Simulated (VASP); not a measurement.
Data:

```yaml
crystal:
  lattice:
    - [1.45106, -2.51331, 0.00000]
    - [1.45106, 2.51331, 0.00000]
    - [0.00000, 0.00000, 2.82912]
  atoms:
    - { symbol: W, position: [0.00000, 0.00000, 0.00000] }
    - { symbol: C, position: [0.33333, 0.66667, 0.50000] }
```

Level of theory: PBEsol GGA, VASP's PBE PAW potentials (set 64) (plane waves; VASP 6.6.1). Settings: 600 eV cut-off, 18×18×16 Γ-centred mesh, first-order Methfessel-Paxton smearing of 0.10 eV, potentials W_sv C.

Each row applies one change to this cell, which was relaxed at other settings and keeps the small stress of the first row; at a fixed cut-off the stress holds a Pulay part, so it need not integrate to ΔE exactly. Stress is in GPa, positive when the cell is compressed.

| change | ΔE (meV/atom) | σxx | σyy | σzz | largest shear component, with its sign (GPa) | largest force (eV/Å) |
|---|---|---|---|---|---|---|
| none | 0.0 | -0.31 | -0.31 | 0.62 | 0.00 | 0.000 |
| isotropic strain of +0.5 % | 2.8 | -5.94 | -5.94 | -5.97 | 0.00 | 0.000 |
| isotropic strain of -0.5 % | 3.2 | 5.73 | 5.73 | 7.66 | 0.00 | 0.000 |
| isotropic strain of +1.0 % | 11.2 | -11.19 | -11.19 | -12.13 | 0.00 | 0.000 |
| isotropic strain of -1.0 % | 12.6 | 12.20 | 12.20 | 15.19 | 0.00 | 0.000 |
| isotropic strain of +1.5 % | 25.0 | -16.06 | -16.06 | -17.89 | 0.00 | 0.000 |
| isotropic strain of -1.5 % | 28.6 | 19.12 | 19.12 | 23.24 | 0.00 | 0.000 |
| isotropic strain of +2.0 % | 44.0 | -20.60 | -20.60 | -23.26 | 0.00 | 0.000 |
| isotropic strain of -2.0 % | 51.5 | 26.53 | 26.53 | 31.84 | 0.00 | 0.000 |
| isotropic strain of +2.5 % | 67.8 | -24.81 | -24.81 | -28.26 | 0.00 | 0.000 |
| isotropic strain of -2.5 % | 81.6 | 34.44 | 34.44 | 41.01 | 0.00 | 0.000 |
| isotropic strain of +3.0 % | 96.3 | -28.72 | -28.72 | -32.91 | 0.00 | 0.000 |
| isotropic strain of -3.0 % | 119.2 | 42.89 | 42.89 | 50.77 | 0.00 | 0.000 |

Failed runs are left out, and for metals the shear rows, which the mesh's noise covers.

The compound is WC in the wc structure.
